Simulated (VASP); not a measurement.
# SrCa3 (Pm-3m) in VASP: notebook

SrCa3 is run at these levels: LDA; tasks: single point, relaxation of cell and atoms.

Everything below comes from runs of VASP 6.6.1. Logs are shortened: lines on timing, memory, paths and dates and some standing lists are left out, and cuts for length are marked.

## Step 1: The cell of the first run

The structure is cubic, space group Pm-3m (No. 221). Conventional cell: a = 5.439 Å, b = 5.439 Å, c = 5.439 Å, α = 90.00°, β = 90.00°, γ = 90.00°. Sr (site symmetry m-3m) has 12 Ca at 3.85 Å within 5.1 Å. Within 5.1 Å of Ca (site symmetry 4/mmm) lie 4 Sr at 3.85 Å and 8 Ca at 3.85 Å.

## Step 2: Single point, LDA

INCAR reads:

```
SYSTEM = SrCa3
PREC = Accurate
ENCUT = 520
EDIFF = 1E-7
ISMEAR = 1
SIGMA = 0.05
LREAL = .FALSE.
LASPH = .TRUE.
NELM = 60
ALGO = Normal
ISIF = 2
LWAVE = .FALSE.
LCHARG = .FALSE.
GGA = CA
NBANDS = 28
```

KPOINTS reads:

```
regular mesh
0
G
  4 4 4
  0 0 0
```

POSCAR reads:

```
SrCa3
1.0
    5.4394582960      0.0000000000      0.0000000000
    0.0000000000      5.4394582960      0.0000000000
    0.0000000000      0.0000000000      5.4394582960
Sr Ca
1 3
Direct
    0.0000000000      0.0000000000      0.0000000000
    0.0000000000      0.5000000000      0.5000000000
    0.5000000000      0.0000000000      0.5000000000
    0.5000000000      0.5000000000      0.0000000000
```

Potentials or basis: VASP PAW LDA potentials, release 64 (Sr_sv, Ca_sv).

Run with:

```console
$ cat potpaw_LDA.64/Sr_sv/POTCAR potpaw_LDA.64/Ca_sv/POTCAR > POTCAR
$ mpirun -np 1 vasp_std > vasp.out
```

OUTCAR:

```text
SYSTEM = SrCa3
   PREC = Accurate
   ENCUT = 520
   EDIFF = 1E-7
   ISMEAR = 1
   LREAL = .FALSE.
   LASPH = .TRUE.
   NELM = 60
   ISIF = 2
   GGA = CA

 ion  position               nearest neighbor table
   1  0.000  0.000  0.000-   2 3.85   3 3.85   4 3.85   2 3.85   3 3.85   2 3.85   4 3.85   2 3.85
                             3 3.85   4 3.85   3 3.85   4 3.85
   2  0.000  0.500  0.500-   1 3.85   1 3.85   1 3.85   1 3.85
   3  0.500  0.000  0.500-   1 3.85   1 3.85   1 3.85   1 3.85
   4  0.500  0.500  0.000-   1 3.85   1 3.85   1 3.85   1 3.85

  LATTYP: Found a simple cubic cell.
 ALAT       =     5.4394582960

  Lattice vectors:

 A1 = (   5.4394582960,   0.0000000000,   0.0000000000)
 A2 = (   0.0000000000,   5.4394582960,   0.0000000000)
 A3 = (   0.0000000000,   0.0000000000,   5.4394582960)

Analysis of symmetry for initial positions (statically):
=====================================================================
 Subroutine PRICEL returns:
 Original cell was already a primitive cell.

 Routine SETGRP: Setting up the symmetry group for a
 simple cubic supercell.

 Subroutine GETGRP returns: Found 48 space group operations
 (whereof 48 operations were pure point group operations)
 out of a pool of 48 trial point group operations.

The static configuration has the point symmetry O_h .

Analysis of symmetry for dynamics (positions and initial velocities):
=====================================================================
 Subroutine PRICEL returns:
 Original cell was already a primitive cell.

 Routine SETGRP: Setting up the symmetry group for a
 simple cubic supercell.

 Subroutine GETGRP returns: Found 48 space group operations
 (whereof 48 operations were pure point group operations)
 out of a pool of 48 trial point group operations.

The dynamic configuration has the point symmetry O_h .

 Subroutine INISYM returns: Found 48 space group operations
 (whereof 48 operations are pure point group operations),
 and found     1 'primitive' translations

----------------------------------------------------------------------------------------

                                     Primitive cell

  volume of cell :     160.9411

  direct lattice vectors                    reciprocal lattice vectors
     5.439458296  0.000000000  0.000000000     0.183841836  0.000000000  0.000000000
     0.000000000  5.439458296  0.000000000     0.000000000  0.183841836  0.000000000
     0.000000000  0.000000000  5.439458296     0.000000000  0.000000000  0.183841836

  length of vectors
     5.439458296  5.439458296  5.439458296     0.183841836  0.183841836  0.183841836

  position of ions in fractional coordinates (direct lattice)
     0.000000000  0.000000000  0.000000000
     0.000000000  0.500000000  0.500000000
     0.500000000  0.000000000  0.500000000
     0.500000000  0.500000000  0.000000000

  ion indices of the primitive-cell ions
   primitive index   ion index
                 1           1
                 2           2
                 3           3
                 4           4

----------------------------------------------------------------------------------------

 KPOINTS: regular mesh

Automatic generation of k-mesh.
 Grid dimensions read from file:
 generate k-points for:    4    4    4

 Generating k-lattice:

  Cartesian coordinates                     Fractional coordinates (reciprocal lattice)
     0.045960459  0.000000000  0.000000000     0.250000000  0.000000000  0.000000000
     0.000000000  0.045960459  0.000000000     0.000000000  0.250000000  0.000000000
     0.000000000  0.000000000  0.045960459     0.000000000  0.000000000  0.250000000

  Length of vectors
     0.045960459  0.045960459  0.045960459

  Shift w.r.t. Gamma in fractional coordinates (k-lattice)
     0.000000000  0.000000000  0.000000000

 Subroutine IBZKPT returns following result:
 ===========================================

 Found     10 irreducible k-points:

 Following reciprocal coordinates:
            Coordinates               Weight
  0.000000  0.000000  0.000000      1.000000
  0.250000  0.000000  0.000000      6.000000
  0.500000  0.000000  0.000000      3.000000
  0.250000  0.250000  0.000000     12.000000
  0.500000  0.250000  0.000000     12.000000
  0.500000  0.500000  0.000000      3.000000
  0.250000  0.250000  0.250000      8.000000
  0.500000  0.250000  0.250000     12.000000
  0.500000  0.500000  0.250000      6.000000
  0.500000  0.500000  0.500000      1.000000
   k-points           NKPTS =     10   k-points in BZ     NKDIM =     10   number of bands    NBANDS=     28
   number of dos      NEDOS =    301   number of ions     NIONS =      4
   total plane-waves  NPLWV =  64000
   dimension x,y,z NGX =    40 NGY =   40 NGZ =   40
   dimension x,y,z NGXF=    80 NGYF=   80 NGZF=   80
   ions per type =               1   3
   NGX,Y,Z   is equivalent  to a cutoff of  12.23, 12.23, 12.23 a.u.
   NGXF,Y,Z  is equivalent  to a cutoff of  24.45, 24.45, 24.45 a.u.
 SYSTEM =  SrCa3
   PREC   = accura    normal or accurate (medium, high low for compatibility)
   ISTART =      0    job   : 0-new  1-cont  2-samecut
   ICHARG =      2    charge: 1-file 2-atom 10-const
   ISPIN  =      1    spin polarized calculation?
   LNONCOLLINEAR =      F non collinear calculations
   LSORBIT =      F    spin-orbit coupling
   LASPH  =      T    aspherical Exc in radial PAW
   ENCUT  =  520.0 eV  38.22 Ry    6.18 a.u.  10.11 10.11 10.11*2*pi/ulx,y,z
   NELM   =     60;   NELMIN=  2; NELMDL= -5     # of ELM steps
   EDIFF  = 0.1E-06   stopping-criterion for ELM
   LREAL  =      F    real-space projection
   EDIFFG = 0.1E-05   stopping-criterion for IOM
   NSW    =      0    number of steps for IOM
   IBRION =     -1    ionic relax: 0-MD 1-quasi-New 2-CG
   NFREE  =      0    steps in history (QN), initial steepest desc. (CG)
   ISIF   =      2    stress and relaxation
   ISYM   =      2    0-nonsym 1-usesym 2-fastsym
   POTIM  = 0.5000    time-step for ionic-motion
   TEBEG  =    0.0;   TEEND  =   0.0 temperature during run
   PSTRESS=    0.0 pullay stress
   NELECT =      40.0000    total number of electrons
   NUPDOWN=      -1.0000    fix difference up-down
   EMIN   =  10.00;   EMAX   =-10.00  energy-range for DOS
   EFERMI =   0.00;   METHOD = LEGACY
   ISMEAR =     1;   SIGMA  =   0.05  broadening in eV -4-tet -1-fermi 0-gaus
   EFERMI_NEDOS =   21; number of points for ismear=-14 and -15
   IALGO  =     38    algorithm
   IMIX   =      4    mixing-type and parameters
     AMIX     =   0.40;   BMIX     =  1.00
     AMIX_MAG =   1.60;   BMIX_MAG =  1.00
  volume/ion in A,a.u.               =      40.24       271.52
  Fermi-wavevector in a.u.,A,eV,Ry     =   1.029293  1.945082 14.414622  1.059445
  Thomas-Fermi vector in A             =   2.163334
   LORBIT       =      0    0 simple, 1 ext, 2 COOP (PROOUT), +10 PAW based schemes
   GGA     = CA    functional components
   LHFCALC =     F    Hartree Fock is set to
   AEXX    =    0.0000 exact exchange contribution
   IVDW    =     0    specifies the selected vdW correction
   LEPSILON=     F    determine dielectric tensor
   LRPA    =     F    only Hartree local field effects (RPA)
 non-spin polarized calculation
 Methfessel and Paxton  Order N= 1 SIGMA  =   0.05
  energy-cutoff  :      520.00
  volume of cell :      160.94
 maximum number of plane-waves:      4385
   NGX = 21   NGY = 21   NGZ = 21

 number of electron      40.0000015 magnetization

 Free energy of the ion-electron system (eV)
  ---------------------------------------------------
  ext. energy  EPLUGINS =         0.00000000
  ---------------------------------------------------
  free energy    TOTEN  =        -8.48625857 eV

  energy without entropy =       -8.48631587  energy(sigma->0) =       -8.48627767

 E-fermi :   2.1399     XC(G=0):  -8.2392

 val. band max:        2.0835848898   @ k =   0.5000   0.0000   0.0000
 cond. band min:       2.1661060152   @ k =   0.5000   0.2500   0.2500
 fundamental gap:      0.0825211254
 Fermi energy:         2.1398578732

 k-point     1 :       0.0000    0.0000    0.0000
  band No.  band energies     occupation
      1     -39.2784      2.00000
      2     -39.2600      2.00000
      3     -39.2600      2.00000
      4     -33.6969      2.00000
      5     -20.6276      2.00000
      6     -20.6276      2.00000
[... 20 lines left out ...]
     27       4.4679      0.00000
     28       4.4679      0.00000

 k-point     2 :       0.2500    0.0000    0.0000
  band No.  band energies     occupation
      1     -39.2760      2.00000
      2     -39.2623      2.00000
      3     -39.2600      2.00000
      4     -33.6968      2.00000
      5     -20.6178      2.00000
      6     -20.6178      2.00000
[... 20 lines left out ...]
     27       4.0750      0.00000
     28       4.6365      0.00000

 k-point     3 :       0.5000    0.0000    0.0000
  band No.  band energies     occupation
      1     -39.2722      2.00000
      2     -39.2661      2.00000
      3     -39.2599      2.00000
      4     -33.6968      2.00000
      5     -20.6043      2.00000
      6     -20.6043      2.00000
[... 20 lines left out ...]
     27       4.2822      0.00000
     28       4.4105      0.00000

 k-point     4 :       0.2500    0.2500    0.0000
  band No.  band energies     occupation
      1     -39.2740      2.00000
      2     -39.2630      2.00000
      3     -39.2613      2.00000
      4     -33.6968      2.00000
      5     -20.6217      2.00000
      6     -20.6076      2.00000
[... 20 lines left out ...]
     27       3.8093      0.00000
     28       4.5394      0.00000

 k-point     5 :       0.5000    0.2500    0.0000
  band No.  band energies     occupation
      1     -39.2704      2.00000
      2     -39.2661      2.00000
      3     -39.2617      2.00000
      4     -33.6968      2.00000
      5     -20.6072      2.00000
      6     -20.6058      2.00000
[... 20 lines left out ...]
     27       4.0309      0.00000
     28       4.1186      0.00000

 k-point     6 :       0.5000    0.5000    0.0000
  band No.  band energies     occupation
      1     -39.2661      2.00000
      2     -39.2661      2.00000
      3     -39.2661      2.00000
      4     -33.6967      2.00000
      5     -20.6201      2.00000
      6     -20.6096      2.00000
[... 20 lines left out ...]
     27       3.4944      0.00000
     28       3.5080      0.00000

 k-point     7 :       0.2500    0.2500    0.2500
  band No.  band energies     occupation
      1     -39.2722      2.00000
      2     -39.2630      2.00000
      3     -39.2630      2.00000
      4     -33.6967      2.00000
      5     -20.6330      2.00000
      6     -20.5987      2.00000
[... 20 lines left out ...]
     27       3.5638      0.00000
     28       4.6256      0.00000

 k-point     8 :       0.5000    0.2500    0.2500
  band No.  band energies     occupation
      1     -39.2691      2.00000
      2     -39.2661      2.00000
      3     -39.2630      2.00000
      4     -33.6967      2.00000
      5     -20.6304      2.00000
      6     -20.6079      2.00000
[... 20 lines left out ...]
     27       4.1510      0.00000
     28       4.2559      0.00000

 k-point     9 :       0.5000    0.5000    0.2500
  band No.  band energies     occupation
      1     -39.2660      2.00000
      2     -39.2660      2.00000
      3     -39.2660      2.00000
      4     -33.6966      2.00000
      5     -20.6398      2.00000
      6     -20.6212      2.00000
[... 20 lines left out ...]
     27       4.0567      0.00000
     28       4.1396      0.00000

 k-point    10 :       0.5000    0.5000    0.5000
  band No.  band energies     occupation
      1     -39.2660      2.00000
      2     -39.2660      2.00000
      3     -39.2660      2.00000
      4     -33.6965      2.00000
      5     -20.6588      2.00000
      6     -20.6222      2.00000
[... 20 lines left out ...]
     27       4.2597      0.00000
     28       4.3609      0.00000

------------------------ aborting loop because EDIFF is reached ----------------------------------------

  FORCE on cell =-STRESS in cart. coord.  units (eV):
  Direction    XX          YY          ZZ          XY          YZ          ZX
  --------------------------------------------------------------------------------------
  -------------------------------------------------------------------------------------
  Total        0.0043737      0.0043737      0.0043737      0.0000000      0.0000000     -0.0000000
  in kB        0.0435408      0.0435408      0.0435408      0.0000000      0.0000000     -0.0000000
  external PRESSURE =       0.0435408 kB  Pullay stress =       0.0000000 kB

 VOLUME and BASIS-vectors are now :
 -----------------------------------------------------------------------------
  energy-cutoff  :      520.00
  volume of cell :      160.94
      direct lattice vectors                 reciprocal lattice vectors
     5.439458296  0.000000000  0.000000000     0.183841836  0.000000000  0.000000000
     0.000000000  5.439458296  0.000000000     0.000000000  0.183841836  0.000000000
     0.000000000  0.000000000  5.439458296     0.000000000  0.000000000  0.183841836

 POSITION                                       TOTAL-FORCE (eV/Angst)
 -----------------------------------------------------------------------------------
      0.00000      0.00000      0.00000         0.000000      0.000000      0.000000
      0.00000      2.71973      2.71973         0.000000      0.000000      0.000000
      2.71973      0.00000      2.71973         0.000000      0.000000      0.000000
      2.71973      2.71973      0.00000         0.000000      0.000000      0.000000
 -----------------------------------------------------------------------------------
    total drift:                               -0.000000      0.000000     -0.000000

  FREE ENERGIE OF THE ION-ELECTRON SYSTEM (eV)
  ---------------------------------------------------
  free  energy   TOTEN  =        -8.4862585677 eV

  energy  without entropy=       -8.4863158730  energy(sigma->0) =       -8.48627767
```

Wall time 67 s (1 thread of Intel Xeon 8259CL, shared host); peak memory 0.22 GiB.

Results:

```yaml
Free_energy: -8.4863 eV
Pressure: 0.0 GPa
Band_gap_on_the_k_mesh: zero (bands 20 and 21 overlap by 0.32 eV)
```

Levels at points of the mesh, in eV from the Fermi level:
```tsv
k point	band 18	band 19	band 20	band 21	band 22	band 23
(0.00, 0.00, 0.00)	-0.76	-0.76	-0.48	0.36	0.36	0.36
(0.50, 0.00, 0.00)	-2.65	-0.06	0.20	0.57	0.57	0.84
(0.50, 0.50, 0.00)	-1.39	-1.39	-1.38	0.84	0.84	0.87
(0.50, 0.50, 0.50)	-1.23	-1.23	-0.84	-0.11	0.18	0.18
```

## Step 3: Single point, LDA

This run uses another cell than the first one, of 40.84 Å³/atom.

INCAR reads:

```
PREC = Accurate
ENCUT = 520
EDIFF = 1E-7
ISMEAR = 1
SIGMA = 0.05
LREAL = F
LASPH = T
NELM = 80
ALGO = Normal
ISIF = 2
LWAVE = F
LCHARG = F
NBANDS = 28
```

KPOINTS reads:

```
Automatic mesh
0
Gamma
  4 4 4
```

POSCAR reads:

```
SrCa3
1.0
    5.4665207230      0.0000000000      0.0000000000
    0.0000000000      5.4665207230      0.0000000000
    0.0000000000      0.0000000000      5.4665207230
Sr Ca
1 3
Direct
    0.0000000000      0.0000000000      0.0000000000
    0.0000000000      0.5000000000      0.5000000000
    0.5000000000      0.0000000000      0.5000000000
    0.5000000000      0.5000000000      0.0000000000
```

Potentials or basis: VASP PAW LDA potentials, release 64 (Sr_sv, Ca_sv).

Run with:

```console
$ cat potpaw_LDA.64/Sr_sv/POTCAR potpaw_LDA.64/Ca_sv/POTCAR > POTCAR
$ mpirun -np 1 vasp_std > vasp.out
```

It took 63 s on 1 thread of Intel Xeon 8259CL, shared host; peak memory 0.23 GiB.

The run converged. Its results:

```yaml
Free_energy: -8.4846 eV
Pressure: -0.3 GPa
Band_gap_on_the_k_mesh: zero (bands 20 and 21 overlap by 0.34 eV)
```

Levels at points of the mesh, in eV from the Fermi level:
```tsv
k point	band 16	band 17	band 18	band 19	band 20	band 21	band 22	band 23	band 24	band 25
(0.00, 0.00, 0.00)	-17.98	-4.08	-0.74	-0.74	-0.45	0.38	0.38	0.38	1.25	1.25
(0.50, 0.00, 0.00)	-17.99	-2.66	-2.63	-0.04	0.22	0.57	0.57	0.84	0.84	1.18
(0.50, 0.50, 0.00)	-17.99	-1.63	-1.39	-1.39	-1.38	0.84	0.84	0.87	1.17	1.34
(0.50, 0.50, 0.50)	-17.99	-1.21	-1.21	-1.21	-0.83	-0.12	0.17	0.17	0.17	2.11
```

(Continued in part 2 of 2.)

The gap in the log of VASP goes by the Fermi energy; the results here count the filled bands.